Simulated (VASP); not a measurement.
Level of theory: PBE GGA, VASP's PBE PAW potentials (set 64) (plane waves; VASP).

VASP input:

**KPOINTS**
```
Regular mesh
0
G
  3 3 3
0 0 0
```

INCAR:
```
# general
SYSTEM   =  Hg3ZnTe4
PREC     =  Accurate
ENCUT    =  400
LREAL    =  F
LASPH    =  T

# electronic loop
EDIFF    =  1E-6
NELM     =  100
ALGO     =  Normal
LMAXMIX  =  6

# smearing
ISMEAR   =  0
SIGMA    =  0.05

# functional
GGA      =  PE

# output
LWAVE    =  F
LCHARG   =  T
```

File POSCAR:
```
Hg3ZnTe4
1
    6.5316030273    -0.0000000000    -0.0000000000
   -0.0000000000     6.5316030273     0.0000000000
   -0.0000000000     0.0000000000     6.5316030273
Zn Te Hg
1 4 3
Direct
  1.0000000000   0.0000000000   1.0000000000
  0.2390619059   0.2390619059   0.2390619059
  0.7609380941   0.7609380941   0.2390619059
  0.7609380941   0.2390619059   0.7609380941
  0.2390619059   0.7609380941   0.7609380941
  0.5000000000   0.5000000000   1.0000000000
  0.5000000000   0.0000000000   0.5000000000
  1.0000000000   0.5000000000   0.5000000000
```

POTCAR, in this order: Zn Te Hg (PBE.64 set). Program: vasp_std.

The resulting files:

**OSZICAR**
```
       N       E                     dE             d eps       ncg     rms          rms(c)
DAV:   1     0.457570772258E+03    0.45757E+03   -0.27006E+04   344   0.123E+03
DAV:   2     0.168021940444E+02   -0.44077E+03   -0.43010E+03   388   0.311E+02
DAV:   3    -0.161992220101E+02   -0.33001E+02   -0.32819E+02   399   0.927E+01
DAV:   4    -0.168147543432E+02   -0.61553E+00   -0.61273E+00   370   0.126E+01
DAV:   5    -0.168302649780E+02   -0.15511E-01   -0.15508E-01   429   0.182E+00    0.124E+01
DAV:   6    -0.160361603609E+02    0.79410E+00   -0.22675E+00   420   0.170E+01    0.964E+00
DAV:   7    -0.160354477429E+02    0.71262E-03   -0.92631E-01   431   0.615E+00    0.390E+00
DAV:   8    -0.160274873907E+02    0.79604E-02   -0.87076E-02   434   0.469E+00    0.112E+00
DAV:   9    -0.160286809302E+02   -0.11935E-02   -0.11817E-02   367   0.104E+00    0.483E-01
DAV:  10    -0.160290261607E+02   -0.34523E-03   -0.17593E-03   372   0.360E-01    0.121E-01
DAV:  11    -0.160290317998E+02   -0.56391E-05   -0.30522E-04   404   0.170E-01    0.321E-02
DAV:  12    -0.160290683775E+02   -0.36578E-04   -0.14150E-04   378   0.675E-02    0.456E-02
DAV:  13    -0.160290643485E+02    0.40290E-05   -0.16329E-05   381   0.366E-02    0.267E-02
DAV:  14    -0.160290638754E+02    0.47309E-06   -0.99428E-06   340   0.327E-02
   1 F= -.16029064E+02 E0= -.16027636E+02  d E =-.285671E-02
```

### OUTCAR
```
------------------------ aborting loop because EDIFF is reached ----------------------------------------
  FORCE on cell =-STRESS in cart. coord.  units (eV):
  Direction    XX          YY          ZZ          XY          YZ          ZX
  --------------------------------------------------------------------------------------
  Total        0.1484249      0.1484249      0.1484249      0.0000000      0.0000000      0.0000000
  in kB        0.8534103      0.8534103      0.8534103      0.0000000      0.0000000      0.0000000
  external PRESSURE =       0.8534103 kB  Pullay stress =       0.0000000 kB
  volume of cell :      278.65
      direct lattice vectors                 reciprocal lattice vectors
     6.531603027  0.000000000  0.000000000     0.153101772  0.000000000  0.000000000
     0.000000000  6.531603027  0.000000000     0.000000000  0.153101772  0.000000000
     0.000000000  0.000000000  6.531603027     0.000000000  0.000000000  0.153101772
 POSITION                                       TOTAL-FORCE (eV/Angst)
 -----------------------------------------------------------------------------------
      0.00000      0.00000      0.00000         0.000000     -0.000000      0.000000
      1.56146      1.56146      1.56146        -0.011477     -0.011477     -0.011477
      4.97015      4.97015      1.56146         0.011477      0.011477     -0.011477
      4.97015      1.56146      4.97015         0.011477     -0.011477      0.011477
      1.56146      4.97015      4.97015        -0.011477      0.011477      0.011477
      3.26580      3.26580      0.00000         0.000000     -0.000000      0.000000
      3.26580      0.00000      3.26580         0.000000     -0.000000      0.000000
      0.00000      3.26580      3.26580         0.000000     -0.000000      0.000000
 -----------------------------------------------------------------------------------
    total drift:                                0.000000      0.000000     -0.000000
  FREE ENERGIE OF THE ION-ELECTRON SYSTEM (eV)
  ---------------------------------------------------
  free  energy   TOTEN  =       -16.0290638754 eV

  energy  without entropy=      -16.0262071658  energy(sigma->0) =      -16.02763552
```
(Selected blocks of OUTCAR.)

### OUTCAR
```
 val. band max:        2.3695119751   @ k =   0.0000   0.0000   0.0000

 cond. band min:       3.3797141191   @ k =   0.3333   0.3333   0.3333


 Fermi energy:         2.3847404820

 k-point     1 :       0.0000    0.0000    0.0000
  band No.  band energies     occupation
      1      -9.0584      2.00000
      2      -8.3141      2.00000
      3      -8.3141      2.00000
      4      -8.3141      2.00000
      5      -4.4961      2.00000
      6      -4.4961      2.00000
      7      -4.4961      2.00000
      8      -4.4054      2.00000
      9      -4.4054      2.00000
     10      -4.3266      2.00000
     11      -4.3266      2.00000
     12      -4.3266      2.00000
     13      -4.2612      2.00000
     14      -4.1822      2.00000
     15      -4.1822      2.00000
     16      -4.1623      2.00000
     17      -4.1623      2.00000
     18      -4.1623      2.00000
     19      -4.0110      2.00000
     20      -4.0110      2.00000
     21      -3.9831      2.00000
     22      -3.7827      2.00000
     23      -3.7827      2.00000
     24      -3.7827      2.00000
     25      -2.5497      2.00000
     26      -2.5497      2.00000
     27      -2.5220      2.00000
     28       0.3610      2.00000
     29       0.3610      2.00000
     30       0.3610      2.00000
     31       0.5066      2.00000
     32       0.5066      2.00000
     33       0.5066      2.00000
     34       1.9161      2.00000
     35       2.3695      1.33333
     36       2.3695      1.33333
     37       2.3695      1.33333
     38       4.0452      0.00000
     39       4.0452      0.00000
     40       5.0808      0.00000
     41       5.0808      0.00000
     42       5.0808      0.00000
     43       5.1345      0.00000

 k-point     2 :       0.3333    0.0000    0.0000
  band No.  band energies     occupation
      1      -8.8929      2.00000
      2      -8.5139      2.00000
      3      -8.3147      2.00000
      4      -8.3147      2.00000
      5      -4.4746      2.00000
...
```

The printed valence and conduction band edges don't mark a true gap: the threefold level at Γ (bands 35 to 37) is only partly filled, so the gap is zero in this run.

Spin-orbit coupling is left out, though it shifts and splits the bands of the heavy elements here.

The structure was generated: Hg3ZnTe4 was put into an ordered model structure (P-43m), which need not be its known phase. It was relaxed first, which changed the volume by +8 %. The k-mesh is coarse (spacing up to 0.32 per Å, 2π included), so the numbers may not be converged in it.
